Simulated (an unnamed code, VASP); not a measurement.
# Cross-check of TiGe between VASP and the unnamed code, part 2 of 2

Wanted: the spread between two codes on one cell, functional and k mesh. The cell is generated by rule, not measured, and may not be a known phase. Of the first pair: The two relaxations start from unlike cells of this crystal (the structure described is the unnamed code's start), so only their ends are compared.

VASP 6.6.1 and the unnamed code.

So far: Set-up; VASP: relaxation of cell and atoms, PBE, pair 1; the unnamed code: relaxation of cell and atoms, PBE, pair 1; Differences; the unnamed code: relaxation of cell and atoms, PBE, pair 2.

**6. VASP: relaxation of cell and atoms, PBE, pair 2**

Level of this step: PBE; plane waves and PAW (Ti_sv, Ge_d); invented cell (VASP).

The same cell, functional, mesh and smearing now go to VASP, with its own data sets.

Input file INCAR:

```
SYSTEM = TiGe
PREC = Accurate
ENCUT = 500
EDIFF = 1E-07
NELM = 120
ISMEAR = 0
SIGMA = 0.01
LREAL = .FALSE.
ALGO = Normal
GGA = PE
NBANDS = 64
LASPH = .TRUE.
LORBIT = 11
LWAVE = .FALSE.
LCHARG = .FALSE.
ISIF = 3
IBRION = 2
NSW = 80
EDIFFG = -0.005
GGA_COMPAT = .FALSE.
NELMIN = 4
KPAR = 2
```

Input file POSCAR:

```
TiGe
1.0
   -2.6313440000      2.6313440000      5.4356470000
    2.6313440000     -2.6313440000      5.4356470000
    2.6313440000      2.6313440000     -5.4356470000
Ti Ge
4 4
Direct
    0.1512274873      0.1512274873      0.6486882749
    0.5025392124      0.5025392124      0.3513117251
    0.4974607876      0.8487725127      0.0000000000
    0.8487725127      0.4974607876      0.0000000000
    0.5000000000      0.0000000000      0.5000000000
    0.0000000000      0.5000000000      0.5000000000
    0.8841454384      0.8841454384      0.0000000000
    0.1158545616      0.1158545616      0.0000000000
```

Input file KPOINTS:

```
Automatic mesh
0
Gamma
8 8 8
0 0 0
```

The projector-augmented-wave data sets are Ti_sv and Ge_d (PBE family, release 64).

Started as:

```console
mpirun -np 2 vasp_std
```

Numbers of over 12 decimals in the logs are rounded to 6 here.

What it wrote:

```text
[banner, memory and clock lines left out]
running    2 mpi-ranks, on    1 nodes
[...]
LDA part: xc-table for (Slater+PW92), standard interpolation
 POSCAR, INCAR and KPOINTS ok, starting setup
[...]
entering main loop
       N       E                     dE             d eps       ncg     rms          rms(c)
DAV:   1     0.141165784982E+04    0.14117E+04   -0.47585E+04  9224   0.365E+03
DAV:   2     0.240789996580E+03   -0.11709E+04   -0.11398E+04  7552   0.102E+03
DAV:   3    -0.715833621638E+01   -0.24795E+03   -0.24119E+03  8112   0.282E+02
DAV:   4    -0.501255734500E+02   -0.42967E+02   -0.42025E+02 11256   0.101E+02
[...]
DAV:  14    -0.480153077771E+02    0.14464E-05   -0.42922E-06 10408   0.148E-02    0.260E-03
DAV:  15    -0.480153079106E+02   -0.13355E-06   -0.41038E-07  7760   0.416E-03    0.979E-04
DAV:  16    -0.480153078328E+02    0.77798E-07   -0.52586E-08  5208   0.212E-03
   1 F= -.48015308E+02 E0= -.48015093E+02  d E =-.480153E+02
[... from here on, the cycles between the ionic steps are left out ...]
   2 F= -.48015539E+02 E0= -.48015335E+02  d E =-.231476E-03
   3 F= -.48015709E+02 E0= -.48015511E+02  d E =-.400973E-03
   4 F= -.48015590E+02 E0= -.48015407E+02  d E =-.282614E-03
   5 F= -.48015738E+02 E0= -.48015543E+02  d E =-.430112E-03
   6 F= -.48015884E+02 E0= -.48015702E+02  d E =-.145908E-03
   7 F= -.48015907E+02 E0= -.48015732E+02  d E =-.168743E-03
   8 F= -.48016003E+02 E0= -.48015835E+02  d E =-.958178E-04
   9 F= -.48016026E+02 E0= -.48015866E+02  d E =-.119327E-03
  10 F= -.48016074E+02 E0= -.48015921E+02  d E =-.478430E-04
  11 F= -.48016075E+02 E0= -.48015923E+02  d E =-.487907E-04
  12 F= -.48016087E+02 E0= -.48015935E+02  d E =-.118164E-04
 trial-energy change:   -0.000012  1 .order   -0.000012   -0.000022   -0.000003
 step:   1.4138(harm=  1.3791)  dis= 0.00092  next Energy=   -48.016087 (dE=-0.121E-04)
 reached required accuracy - stopping structural energy minimisation
```

OUTCAR, selected parts (step 6):

```text
  Total       -0.0070454     -0.0070454     -0.0020448      0.0000000      0.0000000      0.0000000
  in kB       -0.0749208     -0.0749208     -0.0217443      0.0000000      0.0000000      0.0000000
  external PRESSURE =      -0.0571953 kB  Pullay stress =       0.0000000 kB

 POSITION                                       TOTAL-FORCE (eV/Angst)
 -----------------------------------------------------------------------------------
      1.71162      1.71162     -1.86604         0.000832      0.000832     -0.000045
      0.92544      0.92544      3.55041        -0.000832     -0.000832     -0.000045
      3.56251      1.71162      1.86604        -0.000832      0.000832      0.000045
     -0.92544      0.92544      7.28249         0.000832     -0.000832      0.000045
      0.00000      2.63706      0.00000         0.000000      0.000000     -0.000000
      2.63706      0.00000      0.00000         0.000000      0.000000     -0.000000
      0.00000      0.00000      9.57533         0.000000      0.000000      0.001223
      0.00000      0.00000      1.25757         0.000000      0.000000     -0.001223
 -----------------------------------------------------------------------------------
    total drift:                                0.000002      0.000002      0.000003

  FREE ENERGIE OF THE ION-ELECTRON SYSTEM (eV)
  ---------------------------------------------------
  free  energy   TOTEN  =       -48.0160866224 eV

  energy  without entropy=      -48.0157829316  energy(sigma->0) =      -48.01593478

[... 1 part as in an earlier step ...]

[... 3 further parts left out ...]
[key lines of the parts left out:]
E-fermi :   6.8084
```

The run keeps the 8 symmetry operations of its start, so it cannot find a distortion of lower symmetry.

**7. Side by side**

Both answers:

```csv
quantity,unnamed code,VASP,difference
volume (Å³),150.69,150.67,+0.02 %
"edge a after relaxation, in the typed setting (Å)",6.576,6.576,+0.00 %
```

**8. VASP: relaxation of cell and atoms, PBE, pair 3**

The relaxed volume is the usual yardstick between codes: in a stiff, nearly cubic crystal its relative difference is about their pressure difference at one cell divided by the bulk modulus. Its start cell is another than that of the pair before, and may be another structure of the material.

INCAR is that of step 6.

Input file POSCAR:

```
TiGe
1.0
    0.0000000000      0.0000000000     -4.9151190444
    4.9151190444      0.0000000000      0.0000000000
    2.4575595222     -5.8647261969     -2.4575595222
Ti Ge
4 4
Direct
    0.5000000000      0.2498574919      0.0000000000
    0.0000000000      0.2501425081      0.0000000000
    0.5001425081      0.7500000000      0.5000000000
    0.4998574919      0.2500000000      0.5000000000
    0.7049698642      0.7049698642      0.0900602716
    0.0450301358      0.0450301358      0.4099397284
    0.2950301358      0.7950301358      0.9099397284
    0.9549698642      0.4549698642      0.5900602716
```

Input file KPOINTS:

```
Automatic mesh
0
Gamma
6 6 6
0 0 0
```

Started as:

```console
mpirun -np 2 vasp_std
```

What it wrote:

```text
[... set-up lines as in an earlier step ...]
 entering main loop
       N       E                     dE             d eps       ncg     rms          rms(c)
DAV:   1     0.143261391610E+04    0.14326E+04   -0.47059E+04  4752   0.375E+03
DAV:   2     0.245366780302E+03   -0.11872E+04   -0.11525E+04  3840   0.106E+03
DAV:   3    -0.976143554533E+01   -0.25513E+03   -0.24749E+03  4176   0.286E+02
DAV:   4    -0.527034009666E+02   -0.42942E+02   -0.42154E+02  5728   0.998E+01
[...]
DAV:  14    -0.518838626587E+02   -0.25996E-05   -0.93001E-06  5072   0.175E-02    0.563E-03
DAV:  15    -0.518838624795E+02    0.17925E-06   -0.17022E-06  4600   0.600E-03    0.202E-03
DAV:  16    -0.518838624317E+02    0.47745E-07   -0.27935E-07  3368   0.251E-03
   1 F= -.51883862E+02 E0= -.51883500E+02  d E =-.518839E+02
[...]
N       E                     dE             d eps       ncg     rms          rms(c)
DAV:   1    -0.518849585832E+02   -0.10961E-02   -0.22530E-02  5000   0.138E+00    0.246E-01
[...]
DAV:   9    -0.518838715677E+02   -0.62206E-07   -0.17963E-08  2608   0.979E-04
   2 F= -.51883872E+02 E0= -.51883503E+02  d E =-.913602E-05
 trial-energy change:   -0.000009  1 .order   -0.000008   -0.000055    0.000038
 step:   0.6022(harm=  0.5922)  dis= 0.00009  next Energy=   -51.883879 (dE=-0.166E-04)
[...]
N       E                     dE             d eps       ncg     rms          rms(c)
DAV:   1    -0.518840516520E+02   -0.18015E-03   -0.35619E-03  4984   0.550E-01    0.975E-02
DAV:   2    -0.518839253371E+02    0.12631E-03   -0.90601E-04  4888   0.187E-01    0.378E-02
DAV:   3    -0.518838919240E+02    0.33413E-04   -0.13694E-04  4952   0.623E-02    0.228E-02
DAV:   4    -0.518838805421E+02    0.11382E-04   -0.42264E-05  5096   0.332E-02    0.914E-03
DAV:   5    -0.518838799839E+02    0.55823E-06   -0.73373E-06  5312   0.151E-02    0.674E-03
DAV:   6    -0.518838791845E+02    0.79937E-06   -0.15875E-06  4760   0.470E-03    0.203E-03
DAV:   7    -0.518838786066E+02    0.57786E-06   -0.36185E-07  3792   0.418E-03    0.337E-04
DAV:   8    -0.518838785574E+02    0.49229E-07   -0.27519E-08  2528   0.103E-03
   3 F= -.51883879E+02 E0= -.51883512E+02  d E =-.161257E-04
[...]
reached required accuracy - stopping structural energy minimisation
```

Parts of OUTCAR (step 8):

```text
  Total       -0.0029897      0.0013537     -0.0029897      0.0000000      0.0000000      0.0000000
  in kB       -0.0338270      0.0153167     -0.0338270      0.0000000      0.0000000      0.0000000
  external PRESSURE =      -0.0174457 kB  Pullay stress =       0.0000000 kB

 POSITION                                       TOTAL-FORCE (eV/Angst)
 -----------------------------------------------------------------------------------
      1.22790      0.00000     -2.45702         0.002808      0.000000     -0.000000
      1.22911      0.00000     -0.00000        -0.002808      0.000000      0.000000
      4.91403     -2.93200     -3.68613        -0.000000      0.000000      0.002808
      2.45702     -2.93200     -3.68492        -0.000000      0.000000     -0.002808
      3.68552     -0.52817     -3.68552        -0.000000     -0.001190      0.000000
      1.22851     -2.40383     -1.22851        -0.000000      0.001190      0.000000
      6.14254     -5.33582     -3.68552        -0.000000      0.001190      0.000000
      3.68552     -3.46016     -6.14254        -0.000000     -0.001190      0.000000
 -----------------------------------------------------------------------------------
    total drift:                                0.000000     -0.000000     -0.000000

  FREE ENERGIE OF THE ION-ELECTRON SYSTEM (eV)
  ---------------------------------------------------
  free  energy   TOTEN  =       -51.8838785574 eV

  energy  without entropy=      -51.8831459050  energy(sigma->0) =      -51.88351223

[... 1 part as in an earlier step ...]

[... 3 further parts left out ...]
[key lines of the parts left out:]
E-fermi :   7.3293
```

**9. The unnamed code: relaxation of cell and atoms, PBE, pair 3**

Its own start cell and the same functional, mesh and smearing now go to the unnamed code, which takes its cutoff from its data sets.

The two relaxations start from unlike cells of this crystal, so only their ends are compared.

Input file input.yaml:

```yaml
crystal:
  lattice:
    - [0.0, 0.0, -5.8461100778]
    - [5.8461100778, 0.0, 0.0]
    - [2.9230550389, -5.8461100778, -2.9230550389]
  atoms:
    - { symbol: Ti, position: [0.5, 0.4023146839, 0.0] }
    - { symbol: Ti, position: [0.0, 0.0976853161, 0.0] }
    - { symbol: Ti, position: [0.3476853161, 0.75, 0.5] }
    - { symbol: Ti, position: [0.6523146839, 0.25, 0.5] }
    - { symbol: Ge, position: [0.6763161737, 0.6763161737, 0.1473676527] }
    - { symbol: Ge, position: [0.0736838263, 0.0736838263, 0.3526323473] }
    - { symbol: Ge, position: [0.3236838263, 0.8236838263, 0.8526323473] }
    - { symbol: Ge, position: [0.9263161737, 0.4263161737, 0.6473676527] }
kpoints:
  mp_grid: { grid: [6, 6, 6] }
hamiltonian:
  xc: pbe
scf:
  occupations: { method: gaussian, width: 0.01 }
output:
  forces: true
  stress: true
  eigenvalues: true
relax:
  adjacent_minimum: "off"
  f_tol: 0.002
  max_steps: 120
  cell: { stress_tol: 0.03 }
```

Started as:

```console
dft run input.yaml --threads 4 --pin off --max-ram 7168MiB --backend cpu --events-out ev --progress --plain --runs-dir out
```

What it wrote:

```text
[...]
Crystal: 8 atoms, lattice volume = 199.803 Å³
Basis set: ecut = 420 eV, 3907 PW (Γ), exchange–correlation on 80×80×96 points (8 copies of the dense FFT grid, shifted against one another)
Bands: 63, of which v1, the nominal top of the filled ones, is band 52 counted from 1 (51 counted from 0)
Symmetry: 8 space group operations
[...]
k-points: 30 of 216 (time reversal used)
[...]
- { symbol: Ti, position: [-1.557838995105868e-18, 0.250000, 1.4836561858151047e-19] }
    - { symbol: Ti, position: [0.500000, 0.750000, 0.5] }
    - { symbol: Ti, position: [0.500000, 0.250000, 0.5] }
    - { symbol: Ge, position: [0.704948, 0.704948, 0.090104] }
    - { symbol: Ge, position: [0.045052, 0.045052, 0.409896] }
    - { symbol: Ge, position: [0.295052, 0.795052, 0.909896] }
    - { symbol: Ge, position: [0.954948, 0.454948, 0.590104] }
[key lines of the parts left out:]
SCF converged after 7 iterations
Free energy (F): -27181.098648 eV
Fermi energy:    12.069992 eV
P = ⅓ Tr σ = 0.0024 GPa (0.024 kbar)
```

Wall time 3.2 min (4 threads of Arm Neoverse N1, shared host).

**10. Comparison**

Compared:

```csv
quantity,unnamed code,VASP,difference
volume (Å³),141.68,141.60,+0.06 %
"edge a after relaxation, in the typed setting (Å)",4.915,4.914,+0.01 %
"edge c after relaxation, in the typed setting (Å)",6.818,6.816,+0.02 %
```

**11. What came out**

```
difference in volume (relaxation of cell and atoms, PBE, pair 1) : -0.058 %
difference in volume (relaxation of cell and atoms, PBE, pair 2) : 0.019 %
difference in volume (relaxation of cell and atoms, PBE, pair 3) : 0.056 %
```

What this shows: The difference in volume is -0.058 % (relaxation of cell and atoms, PBE, pair 1), within the 1.2 % picked in this series as the mark of a large difference, as far as the stopping tolerances let one tell. 2 further pairs of this series are not shown here. Such differences can come from data sets, numerical settings and the points named under the comparisons, not from the functional's error against experiment.

[Lines on the potential files, build, host, timing and source positions are cut from VASP's logs without a mark.]

[Logs are printed without paths, hosts, clocks, repeated set-up lines and the standing remarks that a program may print on its own settings, such as how far it seeks lower states.]

[Hosts, paths, dates, database ids (printed as entryN), source tags and the programs' standing remarks are cut or masked in the printed files.]

[VASP runs that did not converge can be left out without a line of their own.]
